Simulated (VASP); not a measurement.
# CdGeS2 (alpha-NaFeO2 type (invented)) (C2/m) in VASP: single point with PBE

Aim: the single point of CdGeS2 (alpha-NaFeO2 type (invented)) with PBE.

All numbers are computed with VASP 6.6.1; they aren't measurements. Logs are shortened: lines on timing, memory, paths and dates and some standing lists are left out, and cuts for length are marked.

## (1) The cell of the first run

Symmetry: C2/m, No. 12, monoclinic system. The conventional cell has a = 6.751 Å, b = 3.917 Å, c = 6.647 Å, α = 90.00°, β = 109.79°, γ = 90.00°. Within 3.6 Å of Cd (site symmetry 2/m) lie 6 S at 2.75 to 2.76 Å. Ge (site symmetry 2/m) has 6 S at 2.73 to 2.74 Å within 3.6 Å. Within 3.6 Å of S (site symmetry m) lie 3 Ge at 2.73 to 2.74 Å and 3 Cd at 2.75 to 2.76 Å.

## (2) Single point, PBE (strain xx of +0.005, then relaxed in part)

The input, INCAR:

```
SYSTEM = CdGeS2
PREC     = Accurate       ! precision mode
ENCUT    = 520            ! plane-wave cutoff, eV
EDIFF    = 1E-7           ! SCF threshold, eV
ISMEAR   = 0              ! smearing method
SIGMA    = 0.01           ! smearing width, eV
LREAL    = .FALSE.        ! projectors in reciprocal space
LASPH    = .TRUE.         ! aspherical terms in the spheres
NELM     = 60             ! most SCF steps
ALGO     = Normal         ! electronic algorithm
ISIF     = 2              ! what is computed and relaxed
LWAVE    = .FALSE.        ! write WAVECAR
LCHARG   = .TRUE.         ! write CHGCAR
GGA      = PE             ! functional
LELF     = .TRUE.         ! ELF
LVHAR    = .TRUE.       
NBANDS   = 27             ! bands
```

The input, KPOINTS:

```
regular mesh
0
G
  9 9 9
  0 0 0
```

The input, POSCAR:

```
CdGeS2
1.0
    1.9586935921      1.1252259735      6.2540148065
   -1.9586935921      1.1252259735      6.2540148065
    0.0000000000     -2.2504524523      6.2540147156
Cd Ge S
1 1 2
Direct
    1.0000000000      0.0000000000      0.0000000000
    0.5000000000      0.5000000000      0.5000000000
    0.2490417350      0.2490417350      0.2498724885
    0.7509582650      0.7509582650      0.7501275115
```

Potentials or basis: VASP PAW PBE potentials, release 64 (Cd, Ge_d, S).

The run is started by

```bash
> cat potpaw_PBE.64/Cd/POTCAR potpaw_PBE.64/Ge_d/POTCAR potpaw_PBE.64/S/POTCAR > POTCAR
> mpirun -np 1 vasp_std > vasp.out
```

OUTCAR:

```text
SYSTEM = CdGeS2
   PREC = Accurate
   ENCUT = 520
   EDIFF = 1E-7
   ISMEAR = 0
   LREAL = .FALSE.
   LASPH = .TRUE.
   NELM = 60
   ISIF = 2
   GGA = PE

 ion  position               nearest neighbor table
   1  0.000  0.000  0.000-   4 2.75   3 2.75   4 2.76   4 2.76   3 2.76   3 2.76
   2  0.500  0.500  0.500-   3 2.73   4 2.73   3 2.74   3 2.74   4 2.74   4 2.74
   3  0.249  0.249  0.250-   2 2.73   2 2.74   2 2.74   1 2.75   1 2.76   1 2.76
   4  0.751  0.751  0.750-   2 2.73   2 2.74   2 2.74   1 2.75   1 2.76   1 2.76

  LATTYP: Found a base centered monoclinic cell.
 ALAT       =     6.7513568516
 B/A-ratio  =     0.5802370205
 C/A-ratio  =     0.9844829698
 COS(beta)  =    -0.3385872012

  Lattice vectors:

 A1 = (   1.9586935921,   3.3756784258,   0.0000000909)
 A2 = (  -1.9586935921,   3.3756784258,   0.0000000909)
 A3 = (   0.0000000000,  -2.2504524523,   6.2540147156)

Analysis of symmetry for initial positions (statically):
=====================================================================
 Subroutine PRICEL returns:
 Original cell was already a primitive cell.

 Routine SETGRP: Setting up the symmetry group for a
 base centered monoclinic supercell.

 Subroutine GETGRP returns: Found  4 space group operations
 (whereof  4 operations were pure point group operations)
 out of a pool of  4 trial point group operations.

The static configuration has the point symmetry C_2h.

Analysis of symmetry for dynamics (positions and initial velocities):
=====================================================================
 Subroutine PRICEL returns:
 Original cell was already a primitive cell.

 Routine SETGRP: Setting up the symmetry group for a
 base centered monoclinic supercell.

 Subroutine GETGRP returns: Found  4 space group operations
 (whereof  4 operations were pure point group operations)
 out of a pool of  4 trial point group operations.

The dynamic configuration has the point symmetry C_2h.

 Subroutine INISYM returns: Found  4 space group operations
 (whereof  4 operations are pure point group operations),
 and found     1 'primitive' translations

----------------------------------------------------------------------------------------

                                     Primitive cell

  volume of cell :      82.7021

  direct lattice vectors                    reciprocal lattice vectors
     1.958693592  1.125225974  6.254014806     0.255272189  0.148118373  0.053299100
    -1.958693592  1.125225974  6.254014806    -0.255272189  0.148118373  0.053299100
     0.000000000 -2.250452452  6.254014716     0.000000000 -0.296236750  0.053299088

  length of vectors
     6.649459773  6.649459773  6.646595843     0.299906213  0.299906213  0.300993363

  position of ions in fractional coordinates (direct lattice)
     0.000000000  0.000000000  0.000000000
     0.500000000  0.500000000  0.500000000
     0.249041735  0.249041735  0.249872489
     0.750958265  0.750958265  0.750127511

  ion indices of the primitive-cell ions
   primitive index   ion index
                 1           1
                 2           2
                 3           3
                 4           4

----------------------------------------------------------------------------------------

 KPOINTS: regular mesh

Automatic generation of k-mesh.
 Grid dimensions read from file:
 generate k-points for:    9    9    9

 Generating k-lattice:

  Cartesian coordinates                     Fractional coordinates (reciprocal lattice)
     0.028363577  0.016457597  0.005922122     0.111111111  0.000000000  0.000000000
    -0.028363577  0.016457597  0.005922122     0.000000000  0.111111111  0.000000000
     0.000000000 -0.032915194  0.005922121     0.000000000  0.000000000  0.111111111

  Length of vectors
     0.033322913  0.033322913  0.033443707

  Shift w.r.t. Gamma in fractional coordinates (k-lattice)
     0.000000000  0.000000000  0.000000000

 Subroutine IBZKPT returns following result:
 ===========================================

 Found    205 irreducible k-points:

 Following reciprocal coordinates:
            Coordinates               Weight
  0.000000  0.000000  0.000000      1.000000
  0.111111  0.000000 -0.000000      4.000000
  0.222222  0.000000 -0.000000      4.000000
  0.333333 -0.000000 -0.000000      4.000000
  0.444444  0.000000 -0.000000      4.000000
  0.111111  0.111111 -0.000000      2.000000
[... 16 lines left out ...]
 -0.333333  0.333333  0.000000      2.000000
  0.444444  0.444444 -0.000000      2.000000
 [... further k-points ...]
   k-points           NKPTS =    205   k-points in BZ     NKDIM =    205   number of bands    NBANDS=     27
   number of dos      NEDOS =    301   number of ions     NIONS =      4
   total plane-waves  NPLWV = 125000
   dimension x,y,z NGX =    50 NGY =   50 NGZ =   50
   dimension x,y,z NGXF=   100 NGYF=  100 NGZF=  100
   ions per type =               1   1   2
   NGX,Y,Z   is equivalent  to a cutoff of  12.50, 12.50, 12.51 a.u.
   NGXF,Y,Z  is equivalent  to a cutoff of  25.00, 25.00, 25.01 a.u.
 SYSTEM =  CdGeS2
   PREC   = accura    normal or accurate (medium, high low for compatibility)
   ISTART =      0    job   : 0-new  1-cont  2-samecut
   ICHARG =      2    charge: 1-file 2-atom 10-const
   ISPIN  =      1    spin polarized calculation?
   LNONCOLLINEAR =      F non collinear calculations
   LSORBIT =      F    spin-orbit coupling
   LASPH  =      T    aspherical Exc in radial PAW
   ENCUT  =  520.0 eV  38.22 Ry    6.18 a.u.  12.36 12.36 12.36*2*pi/ulx,y,z
   NELM   =     60;   NELMIN=  2; NELMDL= -5     # of ELM steps
   EDIFF  = 0.1E-06   stopping-criterion for ELM
   LREAL  =      F    real-space projection
   EDIFFG = 0.1E-05   stopping-criterion for IOM
   NSW    =      0    number of steps for IOM
   IBRION =     -1    ionic relax: 0-MD 1-quasi-New 2-CG
   NFREE  =      0    steps in history (QN), initial steepest desc. (CG)
   ISIF   =      2    stress and relaxation
   ISYM   =      2    0-nonsym 1-usesym 2-fastsym
   POTIM  = 0.5000    time-step for ionic-motion
   TEBEG  =    0.0;   TEEND  =   0.0 temperature during run
   PSTRESS=    0.0 pullay stress
   NELECT =      38.0000    total number of electrons
   NUPDOWN=      -1.0000    fix difference up-down
   EMIN   =  10.00;   EMAX   =-10.00  energy-range for DOS
   EFERMI =   0.00;   METHOD = LEGACY
   ISMEAR =     0;   SIGMA  =   0.01  broadening in eV -4-tet -1-fermi 0-gaus
   EFERMI_NEDOS =   21; number of points for ismear=-14 and -15
   IALGO  =     38    algorithm
   IMIX   =      4    mixing-type and parameters
     AMIX     =   0.40;   BMIX     =  1.00
     AMIX_MAG =   1.60;   BMIX_MAG =  1.00
  volume/ion in A,a.u.               =      20.68       139.53
  Fermi-wavevector in a.u.,A,eV,Ry     =   1.263273  2.387240 21.712975  1.595859
  Thomas-Fermi vector in A             =   2.396638
   LORBIT       =      0    0 simple, 1 ext, 2 COOP (PROOUT), +10 PAW based schemes
   GGA     = PE    functional components
   LHFCALC =     F    Hartree Fock is set to
   AEXX    =    0.0000 exact exchange contribution
   IVDW    =     0    specifies the selected vdW correction
   LEPSILON=     F    determine dielectric tensor
   LRPA    =     F    only Hartree local field effects (RPA)
 non-spin polarized calculation
 Gauss-broadening in eV      SIGMA  =   0.01
  energy-cutoff  :      520.00
  volume of cell :       82.70
 maximum number of plane-waves:      2246
 NGX is ok and might be reduce to    50
   NGX = 25   NGY = 25   NGZ = 25

 number of electron      37.9999997 magnetization

 Free energy of the ion-electron system (eV)
  ---------------------------------------------------
  ext. energy  EPLUGINS =         0.00000000
  ---------------------------------------------------
  free energy    TOTEN  =       -14.88344408 eV

  energy without entropy =      -14.88344408  energy(sigma->0) =      -14.88344408

 E-fermi :   4.5075     XC(G=0): -10.2466

 val. band max:        4.3641050762   @ k =  -0.2222   0.2222   0.0000
 cond. band min:       4.9613803910   @ k =   0.0000   0.0000   0.4444
 fundamental gap:      0.5972753148
 Fermi energy:         4.5075473912

 k-point     1 :       0.0000    0.0000    0.0000
  band No.  band energies     occupation
      1     -20.3847      2.00000
      2     -20.3835      2.00000
      3     -20.3831      2.00000
      4     -20.3797      2.00000
      5     -20.3794      2.00000
      6      -9.5578      2.00000
[... 19 lines left out ...]
     26      11.7099      0.00000
     27      11.9593      0.00000

 k-point     2 :       0.1111    0.0000   -0.0000
  band No.  band energies     occupation
      1     -20.3844      2.00000
      2     -20.3839      2.00000
      3     -20.3830      2.00000
      4     -20.3796      2.00000
      5     -20.3791      2.00000
      6      -9.4508      2.00000
[... 19 lines left out ...]
     26      11.4771      0.00000
     27      11.8710      0.00000

 k-point     3 :       0.2222    0.0000   -0.0000
  band No.  band energies     occupation
      1     -20.3859      2.00000
      2     -20.3832      2.00000
      3     -20.3829      2.00000
      4     -20.3797      2.00000
      5     -20.3776      2.00000
      6      -9.1512      2.00000
[... 19 lines left out ...]
     26      11.2939      0.00000
     27      11.8525      0.00000

 k-point     4 :       0.3333   -0.0000   -0.0000
  band No.  band energies     occupation
      1     -20.3878      2.00000
      2     -20.3831      2.00000
      3     -20.3828      2.00000
      4     -20.3790      2.00000
      5     -20.3755      2.00000
      6      -8.7347      2.00000
[... 19 lines left out ...]
     26      11.3309      0.00000
     27      12.0141      0.00000
[... 516 lines left out ...]
      4     -20.3785      2.00000
      5     -20.3753      2.00000
      6      -8.1655      2.00000
[... 19 lines left out ...]
     26      11.7523      0.00000
     27      12.5109      0.00000

 k-point    23 :      -0.3333    0.3333    0.0000
  band No.  band energies     occupation
      1     -20.3862      2.00000
      2     -20.3862      2.00000
      3     -20.3806      2.00000
      4     -20.3772      2.00000
      5     -20.3769      2.00000
      6      -8.0477      2.00000
[... 19 lines left out ...]
     26      11.4187      0.00000
     27      12.4726      0.00000

 k-point    24 :       0.4444    0.4444   -0.0000
  band No.  band energies     occupation
      1     -20.3889      2.00000
      2     -20.3832      2.00000
      3     -20.3830      2.00000
      4     -20.3784      2.00000
      5     -20.3739      2.00000
      6      -8.2524      2.00000
[... 19 lines left out ...]
     26      12.4974      0.00000
     27      12.7060      0.00000

 [... further k-points ...]

------------------------ aborting loop because EDIFF is reached ----------------------------------------

  FORCE on cell =-STRESS in cart. coord.  units (eV):
  Direction    XX          YY          ZZ          XY          YZ          ZX
  --------------------------------------------------------------------------------------
  -------------------------------------------------------------------------------------
  Total       -0.2175725     -0.0343066     -0.0471862      0.0000000     -0.0093057      0.0000000
  in kB       -4.2150060     -0.6646170     -0.9141316      0.0000000     -0.1802785      0.0000000
  external PRESSURE =      -1.9312515 kB  Pullay stress =       0.0000000 kB

 VOLUME and BASIS-vectors are now :
 -----------------------------------------------------------------------------
  energy-cutoff  :      520.00
  volume of cell :       82.70
      direct lattice vectors                 reciprocal lattice vectors
     1.958693592  1.125225974  6.254014806     0.255272189  0.148118373  0.053299100
    -1.958693592  1.125225974  6.254014806    -0.255272189  0.148118373  0.053299100
     0.000000000 -2.250452452  6.254014716     0.000000000 -0.296236750  0.053299088

 POSITION                                       TOTAL-FORCE (eV/Angst)
 -----------------------------------------------------------------------------------
      0.00000      0.00000      0.00000         0.000000      0.000000     -0.000000
      0.00000     -0.00000      9.38102         0.000000     -0.000000     -0.000000
      0.00000     -0.00187      4.67773         0.000000      0.000646     -0.027214
      0.00000      0.00187     14.08432         0.000000     -0.000646      0.027214
 -----------------------------------------------------------------------------------
    total drift:                                0.000000      0.000000     -0.000000

  FREE ENERGIE OF THE ION-ELECTRON SYSTEM (eV)
  ---------------------------------------------------
  free  energy   TOTEN  =       -14.8834440825 eV

  energy  without entropy=      -14.8834440825  energy(sigma->0) =      -14.88344408
```

Run time: 7.7 min. Hardware: 1 thread of Intel Xeon 6975P-C (Granite Rapids), shared host; peak memory 0.68 GiB.

What came out:

```
Free energy            : -14.8834 eV
Pressure               : -0.2 GPa
Largest force          : 0.027 eV/Å
Band gap on the k mesh : 0.60 eV, indirect (least direct gap 1.39 eV)
```

Forces in eV/Å, atoms in the order of the input:
```
Cd   0.000  0.000  0.000
Ge   0.000  0.000  0.000
S    0.000  0.001 -0.027
S    0.000 -0.001  0.027
```

Stress tensor (GPa, compression positive):
```
-0.42  0.00  0.00
 0.00 -0.07 -0.02
 0.00 -0.02 -0.09
```

Levels at points of the mesh, in eV from the valence-band top:
| k point | band 16 | band 17 | band 18 | band 19 | band 20 | band 21 | band 22 | band 23 |
| --- | --- | --- | --- | --- | --- | --- | --- | --- |
| (0.00, 0.00, 0.00) | -1.89 | -1.70 | -1.44 | -1.42 | 1.29 | 2.35 | 2.38 | 3.54 |

Caveat: the cell differs from its parent crystal (strain xx of +0.005, then relaxed in part). A k mesh can miss the band edges.
